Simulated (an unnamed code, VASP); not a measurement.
# InGaP2 in two plane-wave programs, part 2 of 2

Aim: how closely do two programs agree when they are given the same cell, functional and k mesh? Of the first pair: The structure shown is the start of the unnamed-code relaxation below; VASP solves that cell, so the two are compared at the walk's first step.

VASP 6.6.1 and the unnamed code.

So far: Starting point; the unnamed code: relaxation, LDA.

## 3. VASP: single point, LDA, start cell, pair 1

Level of this step: LDA; plane waves and PAW (Ga_d, P, In_d) (VASP).

The same cell, functional (in two slightly different forms), mesh and smearing now go to VASP, with its own data sets.

Lines of VASP's logs that name or quote its potential files are left out.

The input, INCAR:

```
SYSTEM = InGaP2
PREC = Accurate
ENCUT = 400
EDIFF = 1E-06
NELM = 120
ISMEAR = -1
SIGMA = 0.02
LREAL = .FALSE.
ALGO = Normal
GGA = PW92
NBANDS = 89
LORBIT = 11
LWAVE = .FALSE.
LCHARG = .FALSE.
ISIF = 2
LASPH = .TRUE.
GGA_COMPAT = .FALSE.
EFERMI = MIDGAP
KPAR = 4
```

The input, POSCAR:

```
InGaP2
1.0
    3.8540860000      0.0000000000      0.0000000000
    0.0000000000      3.8540860000      0.0000000000
    0.0000000000      0.0000000000     23.5261000000
Ga P In
4 8 4
Direct
    0.0000000000      0.0000000000      0.0000000000
    0.5000000000      0.5000000000      0.1158394294
    0.0000000000      0.0000000000      0.2316788588
    0.5000000000      0.5000000000      0.3475182882
    0.5000000000      0.0000000000      0.0579197147
    0.0000000000      0.5000000000      0.1737591441
    0.5000000000      0.0000000000      0.2895985735
    0.0000000000      0.5000000000      0.4054380029
    0.5000000000      0.0000000000      0.5304380242
    0.0000000000      0.5000000000      0.6645985948
    0.5000000000      0.0000000000      0.7987591654
    0.0000000000      0.5000000000      0.9329197360
    0.0000000000      0.0000000000      0.4633577176
    0.5000000000      0.5000000000      0.5975182882
    0.0000000000      0.0000000000      0.7316788588
    0.5000000000      0.5000000000      0.8658394294
```

The input, KPOINTS:

```
Automatic mesh
0
Gamma
6 6 1
0 0 0
```

Potentials, in the order of the species: Ga_d, P and In_d (LDA family, release 64).

Launch:

```bash
$ mpirun -np 4 vasp_std
```

Numbers of over 12 decimals in the logs are rounded to 6 here.

Output:

```text
[banner, memory and clock lines left out]
running    4 mpi-ranks, on    1 nodes
 distrk:  each k-point on    1 cores,    4 groups
 distr:  one band on    1 cores,    1 groups

 POSCAR found type information on POSCAR GaP In
 POSCAR found :  3 types and      16 ions
|                                                                             |
|               ----> ADVICE to this user running VASP <----                  |
|                                                                             |
|     You enforced a specific xc type in the INCAR file but a different       |
|     [... a line on the potential file left out ...]
|     I HOPE YOU KNOW WHAT YOU ARE DOING!                                     |
|                                                                             |

 LDA part: xc-table for (Slater(with rela. corr.)+PW92), standard interpolation
 POSCAR, INCAR and KPOINTS ok, starting setup
 FFT: planning ... GRIDC
 FFT: planning ... GRID_SOFT
 FFT: planning ... GRID
 WAVECAR not read
 entering main loop
       N       E                     dE             d eps       ncg     rms          rms(c)
DAV:   1     0.146237560737E+04    0.14624E+04   -0.53150E+04  3072   0.185E+03
DAV:   2     0.221223752012E+03   -0.12412E+04   -0.11922E+04  2944   0.556E+02
DAV:   3    -0.556387377281E+02   -0.27686E+03   -0.26215E+03  3227   0.224E+02
DAV:   4    -0.814367819905E+02   -0.25798E+02   -0.25353E+02  3678   0.665E+01
DAV:   5    -0.825967713595E+02   -0.11600E+01   -0.11523E+01  4168   0.151E+01    0.174E+01
DAV:   6    -0.797733572154E+02    0.28234E+01   -0.52540E+00  4056   0.175E+01    0.888E+00
DAV:   7    -0.794364347818E+02    0.33692E+00   -0.28454E+00  4200   0.565E+00    0.294E+00
DAV:   8    -0.793917153947E+02    0.44719E-01   -0.40279E-01  3912   0.426E+00    0.167E+00
DAV:   9    -0.793953003723E+02   -0.35850E-02   -0.40887E-02  3984   0.995E-01    0.114E+00
DAV:  10    -0.793920056660E+02    0.32947E-02   -0.12642E-02  3984   0.101E+00    0.575E-01
DAV:  11    -0.793918367799E+02    0.16889E-03   -0.47958E-03  4408   0.619E-01    0.120E-01
DAV:  12    -0.793917894176E+02    0.47362E-04   -0.92098E-04  3648   0.338E-01    0.117E-01
DAV:  13    -0.793917916232E+02   -0.22055E-05   -0.32242E-04  4032   0.110E-01    0.186E-02
DAV:  14    -0.793917929200E+02   -0.12968E-05   -0.58277E-05  3672   0.470E-02    0.180E-02
DAV:  15    -0.793917931751E+02   -0.25514E-06   -0.68602E-06  2840   0.262E-02
   1 F= -.79391793E+02 E0= -.79391793E+02  d E =-.188959E-09
```

From OUTCAR (step 3):

```text
ion  position               nearest neighbor table
   1  0.000  0.000  0.000-   5 2.36   5 2.36  12 2.49  12 2.49
   2  0.500  0.500  0.116-   5 2.36   5 2.36   6 2.36   6 2.36
   3  0.000  0.000  0.232-   6 2.36   7 2.36   6 2.36   7 2.36
   4  0.500  0.500  0.348-   7 2.36   8 2.36   7 2.36   8 2.36
   5  0.500  0.000  0.058-   1 2.36   2 2.36   2 2.36   1 2.36
   6  0.000  0.500  0.174-   3 2.36   3 2.36   2 2.36   2 2.36
   7  0.500  0.000  0.290-   3 2.36   4 2.36   4 2.36   3 2.36
   8  0.000  0.500  0.405-   4 2.36  13 2.36  13 2.36   4 2.36
   9  0.500  0.000  0.530-  14 2.49  14 2.49  13 2.49  13 2.49
  10  0.000  0.500  0.665-  15 2.49  15 2.49  14 2.49  14 2.49
  11  0.500  0.000  0.799-  16 2.49  16 2.49  15 2.49  15 2.49
  12  0.000  0.500  0.933-   1 2.49   1 2.49  16 2.49  16 2.49
  13  0.000  0.000  0.463-   8 2.36   8 2.36   9 2.49   9 2.49
  14  0.500  0.500  0.598-   9 2.49   9 2.49  10 2.49  10 2.49
  15  0.000  0.000  0.732-  10 2.49  10 2.49  11 2.49  11 2.49
  16  0.500  0.500  0.866-  11 2.49  11 2.49  12 2.49  12 2.49

  LATTYP: Found a simple tetragonal cell.
 ALAT       =     3.8540860000
 C/A-ratio  =     6.1041969484

 Subroutine GETGRP returns: Found  4 space group operations
 (whereof  4 operations were pure point group operations)

The static configuration has the point symmetry C_2v.

 Found     16 irreducible k-points:

   k-points           NKPTS =     16   k-points in BZ     NKDIM =     16   number of bands    NBANDS=     89

   dimension x,y,z NGX =    28 NGY =   28 NGZ =  160
   dimension x,y,z NGXF=    56 NGYF=   56 NGZF=  320

   ENCUT  =  400.0 eV  29.40 Ry    5.42 a.u.   6.29  6.29 38.37*2*pi/ulx,y,z

   NELECT =     144.0000    total number of electrons

 k-points in reciprocal lattice and weights: Automatic mesh
   0.00000000  0.00000000  0.00000000       0.028
   0.16666667  0.00000000  0.00000000       0.056
   0.00000000  0.16666667  0.00000000       0.056
   0.33333333  0.00000000  0.00000000       0.056
   0.00000000  0.33333333  0.00000000       0.056
   0.50000000  0.00000000  0.00000000       0.028
   0.00000000  0.50000000  0.00000000       0.028
   0.16666667  0.16666667  0.00000000       0.111
   0.33333333  0.16666667  0.00000000       0.111
[...]
-0.33333333  0.50000000  0.00000000       0.056
   0.50000000  0.50000000  0.00000000       0.028

 average (electrostatic) potential at core
       1 -65.9252       2 -66.1022       3 -66.1064       4 -66.1312       5 -84.1717
       6 -84.1664       7 -84.1629       8 -84.1308       9 -83.6364      10 -83.6313
      11 -83.6327      12 -83.6811      13 -95.2022      14 -94.9624      15 -94.9583
      16 -94.9344

 E-fermi :   5.9567

 k-point     1 :       0.0000    0.0000    0.0000
  band No.  band energies     occupation
    ...
     68       4.8918      2.00000
     69       4.9482      2.00000
     70       4.9691      2.00000
     71       5.5410      2.00000
     72       5.5577      2.00000
     73       6.3423      0.00000
     74       6.5874      0.00000
     75       6.6475      0.00000
     76       7.0753      0.00000
     77       7.2240      0.00000
    ...

 k-point     2 :       0.1667    0.0000    0.0000
  band No.  band energies     occupation
    ...
     68       4.6080      2.00000
     69       4.6364      2.00000
     70       4.6905      2.00000
     71       4.9875      2.00000
     72       5.4974      2.00000
     73       6.9367      0.00000
     74       7.2285      0.00000
     75       7.3026      0.00000
     76       7.4111      0.00000
     77       7.5658      0.00000
    ...

 k-point     3 :       0.0000    0.1667    0.0000
  band No.  band energies     occupation
    ...
     68       4.6115      2.00000
     69       4.6356      2.00000
     70       4.6512      2.00000
     71       5.0120      2.00000
     72       5.5173      2.00000
     73       6.9004      0.00000
     74       7.2256      0.00000
     75       7.2558      0.00000
     76       7.3233      0.00000
     77       7.5318      0.00000
    ...

  Total        4.7478263      6.9298745     -5.0814632      0.0000000      0.0000000      0.0000000
  in kB       21.7677062     31.7719016    -23.2973555      0.0000000      0.0000000      0.0000000
  external PRESSURE =      10.0807508 kB  Pullay stress =       0.0000000 kB

  energy-cutoff  :      400.00
  volume of cell :      349.46
      direct lattice vectors                 reciprocal lattice vectors
     3.854086000  0.000000000  0.000000000     0.259464890  0.000000000  0.000000000
     0.000000000  3.854086000  0.000000000     0.000000000  0.259464890  0.000000000
     0.000000000  0.000000000 23.526100000     0.000000000  0.000000000  0.042505983

 POSITION                                       TOTAL-FORCE (eV/Angst)
 -----------------------------------------------------------------------------------
      0.00000      0.00000      0.00000         0.000000      0.000000     -1.343794
      1.92704      1.92704      2.72525         0.000000      0.000000      0.007186
      0.00000      0.00000      5.45050         0.000000      0.000000      0.001546
      1.92704      1.92704      8.17575         0.000000      0.000000     -0.114028
      1.92704      0.00000      1.36263         0.000000      0.000000     -0.109602
      0.00000      1.92704      4.08788         0.000000      0.000000      0.000074
      1.92704      0.00000      6.81313         0.000000      0.000000     -0.004342
      0.00000      1.92704      9.53838         0.000000      0.000000     -1.876797
      1.92704      0.00000     12.47914         0.000000      0.000000      0.107157
      0.00000      1.92704     15.63541         0.000000      0.000000     -0.000939
      1.92704      0.00000     18.79169         0.000000      0.000000      0.000767
      0.00000      1.92704     21.94796         0.000000      0.000000      1.438913
      0.00000      0.00000     10.90100         0.000000      0.000000      1.815618
      1.92704      1.92704     14.05728         0.000000      0.000000     -0.006480
      0.00000      0.00000     17.21355         0.000000      0.000000      0.000439
      1.92704      1.92704     20.36983         0.000000      0.000000      0.084282
 -----------------------------------------------------------------------------------
    total drift:                                0.000000      0.000000      0.000938

  FREE ENERGIE OF THE ION-ELECTRON SYSTEM (eV)
  ---------------------------------------------------
  free  energy   TOTEN  =       -79.3917931751 eV

  energy  without entropy=      -79.3917931749  energy(sigma->0) =      -79.39179318

 total charge
# of ion       s       p       d       tot
------------------------------------------
    1        0.875   0.778   9.997  11.650
    2        0.876   0.858  10.011  11.745
    3        0.875   0.860  10.010  11.745
    4        0.875   0.857  10.012  11.744
    5        1.026   1.508   0.000   2.535
    6        1.025   1.513   0.000   2.538
    7        1.025   1.514   0.000   2.539
    8        1.025   1.567   0.000   2.592
    9        1.030   1.525   0.000   2.556
   10        1.032   1.521   0.000   2.553
   11        1.032   1.520   0.000   2.553
   12        1.034   1.476   0.000   2.510
   13        0.864   0.950   9.920  11.734
   14        0.850   0.841   9.907  11.598
   15        0.851   0.840   9.907  11.598
   16        0.851   0.843   9.905  11.600
--------------------------------------------------
tot         15.145  18.974  79.669 113.787

[... 3 further parts left out ...]
```

The run ends at a pressure of 1.01 GPa, with forces up to 1.9 eV/Å.

## 4. Differences

Known differences besides the potentials themselves: the cutoff is 420 eV in the unnamed code and 400 eV in VASP; VASP's log shows a relativistic correction to its local exchange, the unnamed code's none. Total energies have different zeros and are not compared.

Forces on 7 of the 16 atoms, those with the largest forces and the largest differences (eV/Å; atoms numbered as in POSCAR):

| atom | unnamed code x, y, z | VASP x, y, z |
| --- | --- | --- |
| Ga1 | 0.000, 0.000, -1.339 | 0.000, 0.000, -1.344 |
| Ga4 | 0.000, 0.000, -0.112 | 0.000, 0.000, -0.114 |
| P5 | 0.000, 0.000, -0.111 | 0.000, 0.000, -0.110 |
| P8 | 0.000, 0.000, -1.885 | 0.000, 0.000, -1.877 |
| P9 | 0.000, 0.000, 0.106 | 0.000, 0.000, 0.107 |
| P12 | 0.000, 0.000, 1.439 | 0.000, 0.000, 1.439 |
| In13 | 0.000, 0.000, 1.821 | 0.000, 0.000, 1.816 |

The forces differ by 1.7 meV/Å r.m.s., which is 0.4 % of the r.m.s. force of 0.473 eV/Å (both taken over all components).

## 5. The unnamed code: relaxation, LDA

This run makes the geometry at which the two programs are then compared. The cell compared in this pair holds 343.47 Å³, against 349.46 Å³ for the pair before.

The structure compared here is the end of the unnamed-code relaxation.

This is the run of step 2 again, met here at its other cell.

## 6. VASP: single point, LDA, cell relaxed in part, pair 2

The same cell, functional (in two slightly different forms), mesh and smearing now go to VASP, with its own data sets.

Edit INCAR of step 3 so:

```diff
@@ -2,3 +2,3 @@
 PREC = Accurate
-ENCUT = 400
+ENCUT = 500
 EDIFF = 1E-06
```

The input, POSCAR:

```
InGaP2
1.0
    3.8540855109      0.0000000000      0.0000000000
    0.0000000000      3.8540855109      0.0000000000
    0.0000000000      0.0000000000     23.1228236458
Ga P In
4 8 4
Direct
    0.0000000000      0.0000000000      0.9960328967
    0.5000000000      0.5000000000      0.1114163685
    0.0000000000      0.0000000000      0.2267757082
    0.5000000000      0.5000000000      0.3422654820
    0.5000000000      0.0000000000      0.0537608145
    0.0000000000      0.5000000000      0.1691042932
    0.5000000000      0.0000000000      0.2844730844
    0.0000000000      0.5000000000      0.3993676181
    0.5000000000      0.0000000000      0.5345549578
    0.0000000000      0.5000000000      0.6692614090
    0.5000000000      0.0000000000      0.8039259317
    0.0000000000      0.5000000000      0.9390044115
    0.0000000000      0.0000000000      0.4672860850
    0.5000000000      0.5000000000      0.6018969290
    0.0000000000      0.0000000000      0.7365894983
    0.5000000000      0.5000000000      0.8711462530
```

KPOINTS is that of step 3.

Launch:

```bash
$ mpirun -np 4 vasp_std
```

Output:

```text
[banner, memory and clock lines left out]
running    4 mpi-ranks, on    1 nodes
[...]
[... a notice as in an earlier step ...]

 LDA part: xc-table for (Slater(with rela. corr.)+PW92), standard interpolation
 POSCAR, INCAR and KPOINTS ok, starting setup
[...]
entering main loop
       N       E                     dE             d eps       ncg     rms          rms(c)
DAV:   1     0.160333845789E+04    0.16033E+04   -0.60164E+04  3121   0.214E+03
DAV:   2     0.274428907122E+03   -0.13289E+04   -0.12728E+04  2872   0.635E+02
DAV:   3    -0.492037487235E+02   -0.32363E+03   -0.30520E+03  3198   0.247E+02
DAV:   4    -0.815750862514E+02   -0.32371E+02   -0.31755E+02  3637   0.755E+01
[...]
DAV:  14    -0.798411613939E+02    0.41763E-06   -0.20826E-05  3496   0.521E-02    0.618E-03
DAV:  15    -0.798411622024E+02   -0.80849E-06   -0.11612E-05  2696   0.213E-02    0.325E-03
DAV:  16    -0.798411621028E+02    0.99608E-07   -0.12188E-06  2056   0.173E-02
   1 F= -.79841162E+02 E0= -.79841162E+02  d E =-.496353E-12
```

Hardware: 4 MPI ranks of Intel Xeon Platinum 8124M at 3.00GHz (Skylake/Cascade Lake), shared host.

Parts of OUTCAR (step 6):

```text
  Total        7.1441731      7.1633605      0.0150003      0.0000000      0.0000000      0.0000000
  in kB       33.3256779     33.4151818      0.0699726      0.0000000      0.0000000      0.0000000
  external PRESSURE =      22.2702774 kB  Pullay stress =       0.0000000 kB

 POSITION                                       TOTAL-FORCE (eV/Angst)
 -----------------------------------------------------------------------------------
      0.00000      0.00000     23.03109         0.000000      0.000000      0.001079
      1.92704      1.92704      2.57626         0.000000      0.000000      0.004353
      0.00000      0.00000      5.24369         0.000000      0.000000      0.005148
      1.92704      1.92704      7.91414         0.000000      0.000000      0.000278
      1.92704      0.00000      1.24310         0.000000      0.000000      0.005427
      0.00000      1.92704      3.91017         0.000000      0.000000     -0.001581
      1.92704      0.00000      6.57782         0.000000      0.000000      0.000024
      0.00000      1.92704      9.23451         0.000000      0.000000     -0.003443
      1.92704      0.00000     12.36042         0.000000      0.000000     -0.001678
      0.00000      1.92704     15.47521         0.000000      0.000000     -0.005569
      1.92704      0.00000     18.58904         0.000000      0.000000     -0.004922
      0.00000      1.92704     21.71243         0.000000      0.000000      0.001217
      0.00000      0.00000     10.80497         0.000000      0.000000      0.001045
      1.92704      1.92704     13.91756         0.000000      0.000000      0.002215
      0.00000      0.00000     17.03203         0.000000      0.000000      0.000800
      1.92704      1.92704     20.14336         0.000000      0.000000     -0.004392
 -----------------------------------------------------------------------------------
    total drift:                                0.000000     -0.000000      0.000021

  FREE ENERGIE OF THE ION-ELECTRON SYSTEM (eV)
  ---------------------------------------------------
  free  energy   TOTEN  =       -79.8411621028 eV

  energy  without entropy=      -79.8411621028  energy(sigma->0) =      -79.84116210

[... 1 part as in an earlier step ...]

[... 2 further parts left out ...]
[key lines of the parts left out:]
E-fermi :   6.1285
```

The run ends at a pressure of 2.23 GPa, with forces up to 0.0056 eV/Å.

## 7. Comparison

What differs besides the data sets and the points named for the pairs above, as far as they apply: the cutoff is 420 eV in the unnamed code and 500 eV in VASP; the unnamed code's pressure holds a Pulay correction, VASP's none. Total energies have different zeros and are not compared.

Both answers:

| quantity | unnamed code | VASP | difference |
| --- | --- | --- | --- |
| pressure (GPa) | 2.22 | 2.23 | -0.01 |
| gap on the k mesh (eV) | 1.013 | 1.039 | -0.027 |

A gap on the mesh is an upper bound, since the band edges may lie between its points.

## 8. Outcome

| Property | Result |
| --- | --- |
| r.m.s. force difference (single point, LDA, start cell, pair 1) | 0.35 % of the r.m.s. force |
| difference in gap on the k mesh (single point, LDA, cell relaxed in part, pair 2) | -0.027 eV |

In words: The difference in gap on the k mesh is -0.027 eV (single point, LDA, cell relaxed in part, pair 2), within the 0.08 eV picked in this series as the mark of a large difference. Such differences can come from data sets, numerical settings and the points named under the comparisons, not from the functional's error against experiment.

[Lines on the potential files, build, host, timing and source positions are cut from VASP's logs without a mark.]

[Logs are printed without paths, hosts, clocks, repeated set-up lines and the standing remarks that a program may print on its own settings, such as how far it seeks lower states.]

[Hosts, paths, dates, database ids (printed as entryN), source tags and the programs' standing remarks are cut or masked in the printed files.]

[VASP runs that did not converge can be left out without a line of their own.]
